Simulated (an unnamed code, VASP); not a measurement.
# Cross-check of Ta (Ta(311) slab) between VASP and the unnamed code, part 3 of 3

Aim: how closely do two programs agree when they are given the same cell, functional and k mesh? Of the first pair: The structure shown is the start of the unnamed-code relaxation below; VASP solves that cell, so the two are compared at the walk's first step.

VASP 6.6.1 and the unnamed code.

So far. Step 4 (Differences): The forces differ by 4.6 meV/Å r.m.s., which is 0.9 % of the r.m.s. force of 0.496 eV/Å (both taken over all components). Where the cell holds vacuum, a pressure given here is an average over it and none of the material.

## (5) the unnamed code: relaxation, PBE

This run makes the geometry at which the two programs are then compared.

The structure compared here is the end of the unnamed-code relaxation.

This is the run of step 2 again, met here at its other cell.

## (6) VASP: single point, PBE, relaxed atoms in a fixed cell, pair 2

The same cell, functional, mesh and smearing now go to VASP, with its own data sets.

The input, INCAR:

```
SYSTEM = Ta
PREC = Accurate
ENCUT = 400
EDIFF = 1E-06
NELM = 120
ISMEAR = -1
SIGMA = 0.1
LREAL = .FALSE.
ALGO = Normal
GGA = PE
NBANDS = 168
LASPH = .TRUE.
LORBIT = 11
LWAVE = .FALSE.
LCHARG = .FALSE.
ISIF = 2
GGA_COMPAT = .FALSE.
KPAR = 4
```

The input, POSCAR:

```
Ta
1.0
   10.4987680000      0.0000010000      0.0000000000
    3.1496330000      3.4820480000      0.0000000000
    0.0000000000      0.0000000000     27.5127200000
Ta
26
Direct
    0.0723600000      0.3916500000      0.2831000000
    0.4309050000      0.8537800000      0.2951700000
    0.8170300000      0.2745300000      0.3133100000
    0.1851850000      0.7224500000      0.3269600000
    0.5449400000      0.1824100000      0.3439400000
    0.9070450000      0.6393600000      0.3651500000
    0.2684950000      0.0974500000      0.3812900000
    0.6291500000      0.5563700000      0.3980100000
    0.9975350000      0.0037500000      0.4187100000
    0.3645200000      0.4531300000      0.4361000000
    0.7266250000      0.9101500000      0.4547000000
    0.0923000000      0.3616700000      0.4734300000
    0.4564850000      0.8151900000      0.4903600000
    0.8162450000      0.2757200000      0.5096400000
    0.1804300000      0.7292400000      0.5265700000
    0.5461050000      0.1807600000      0.5453000000
    0.9082100000      0.6377800000      0.5639000000
    0.2751950000      0.0871600000      0.5812900000
    0.6435800000      0.5345400000      0.6019900000
    0.0042350000      0.9934600000      0.6187100000
    0.3656850000      0.4515500000      0.6348500000
    0.7277900000      0.9085000000      0.6560600000
    0.0875450000      0.3684600000      0.6730400000
    0.4557000000      0.8163800000      0.6866900000
    0.8418250000      0.2371300000      0.7048300000
    0.2003700000      0.6992600000      0.7169000000
```

The input, KPOINTS:

```
Automatic mesh
0
Gamma
3 7 1
0 0 0
```

The projector-augmented-wave data sets are Ta_pv (PBE family, release 64).

Command:

```console
$ mpirun -np 4 vasp_std
```

Output:

```text
[banner, memory and clock lines left out]
running    4 mpi-ranks, on    1 nodes
[...]
[... a notice as in an earlier step ...]

 LDA part: xc-table for (Slater+PW92), standard interpolation
 [... a notice as in an earlier step ...]

 POSCAR, INCAR and KPOINTS ok, starting setup
[...]
entering main loop
       N       E                     dE             d eps       ncg     rms          rms(c)
DAV:   1     0.243167745276E+04    0.24317E+04   -0.14605E+05  4704   0.129E+03
DAV:   2    -0.182912249078E+03   -0.26146E+04   -0.25594E+04  4176   0.398E+02
DAV:   3    -0.314473630904E+03   -0.13156E+03   -0.12470E+03  4896   0.737E+01
DAV:   4    -0.320515561628E+03   -0.60419E+01   -0.58657E+01  4816   0.137E+01
[...]
DAV:  33    -0.295349505116E+03   -0.30203E-05   -0.12498E-07  2296   0.637E-04    0.332E-04
DAV:  34    -0.295349506482E+03   -0.13656E-05   -0.10060E-07  2248   0.411E-04    0.104E-04
DAV:  35    -0.295349506725E+03   -0.24369E-06   -0.32090E-08  2160   0.252E-04
   1 F= -.29534951E+03 E0= -.29478876E+03  d E =-.112150E+01
```

Parts of OUTCAR (step 6):

```text
  Total       -9.6707245     -9.9179643      0.1386061      0.5020031     -0.1428482      0.1625953
  in kB      -15.4050464    -15.7988886      0.2207935      0.7996692     -0.2275510      0.2590072
  external PRESSURE =     -10.3277139 kB  Pullay stress =       0.0000000 kB

 POSITION                                       TOTAL-FORCE (eV/Angst)
 -----------------------------------------------------------------------------------
      1.99324      1.36374      7.78885        -0.002490      0.003156     -0.040169
      7.21307      2.97290      8.12093         0.003583     -0.002768     -0.006931
      9.44248      0.95593      8.62001        -0.004910      0.003624     -0.004490
      4.21967      2.51561      8.99556         0.003474     -0.005225     -0.016779
      6.29572      0.63516      9.46272        -0.014282      0.013598      0.009223
     11.53660      2.22628     10.04627        -0.006421      0.007841      0.022675
      3.12580      0.33933     10.49033         0.000641     -0.002054      0.005154
      8.35766      1.93731     10.95034        -0.008019      0.006934      0.012049
     10.48470      0.01306     11.51985         0.007601     -0.006911     -0.008779
      5.25420      1.57782     11.99830        -0.008947      0.007589     -0.016598
     10.49531      3.16919     12.51003         0.013156     -0.011368      0.020635
      2.10816      1.25935     13.02535         0.013831     -0.013939      0.014532
      7.36008      2.83853     13.49114         0.003068     -0.001766     -0.013190
      9.43798      0.96007     14.02158        -0.003068      0.001766      0.013190
[...]
-----------------------------------------------------------------------------------
    total drift:                                0.000012     -0.000005      0.000038

  FREE ENERGIE OF THE ION-ELECTRON SYSTEM (eV)
  ---------------------------------------------------
  free  energy   TOTEN  =      -295.3495067253 eV

  energy  without entropy=     -294.2280058277  energy(sigma->0) =     -294.78875628

[... 1 part as in an earlier step ...]

[... 2 further parts left out ...]
[key lines of the parts left out:]
E-fermi :   0.6838
```

## (7) Differences

What differs besides the data sets and the points named for the pairs above, as far as they apply: the data sets hold 338 valence electrons in the unnamed code (on its default PAW (the set named soft_2) files) and 286 in VASP. Total energies have different zeros and are not compared.

The largest component of a force difference here is 14 meV/Å. Where the cell holds vacuum, a pressure given here is an average over it and none of the material.

## (8) Results

```yaml
r_m_s_force_difference_single_point_pbe_start_cell_pair_1: 0.93 % of the r.m.s. force
r_m_s_force_difference_single_point_pbe_relaxed_atoms_in_a_fixed_cell_pair_2: 3.2 meV/Å
```

**Reading.** The r.m.s. force difference is 0.93 % of the r.m.s. force (single point, PBE, start cell, pair 1), within the 3 % picked in this series as the mark of a large difference. The data sets hold unlike numbers of valence electrons (338 in the unnamed code and 286 in VASP), so part of the differences may come from the potentials. Such differences can come from data sets, numerical settings and the points named under the comparisons, not from the functional's error against experiment.

[Lines on the potential files, build, host, timing and source positions are cut from VASP's logs without a mark.]

[Logs are printed without paths, hosts, clocks, repeated set-up lines and the standing remarks that a program may print on its own settings, such as how far it seeks lower states.]

[Hosts, paths, dates, database ids (printed as entryN), source tags and the programs' standing remarks are cut or masked in the printed files.]

[VASP runs that did not converge can be left out without a line of their own.]
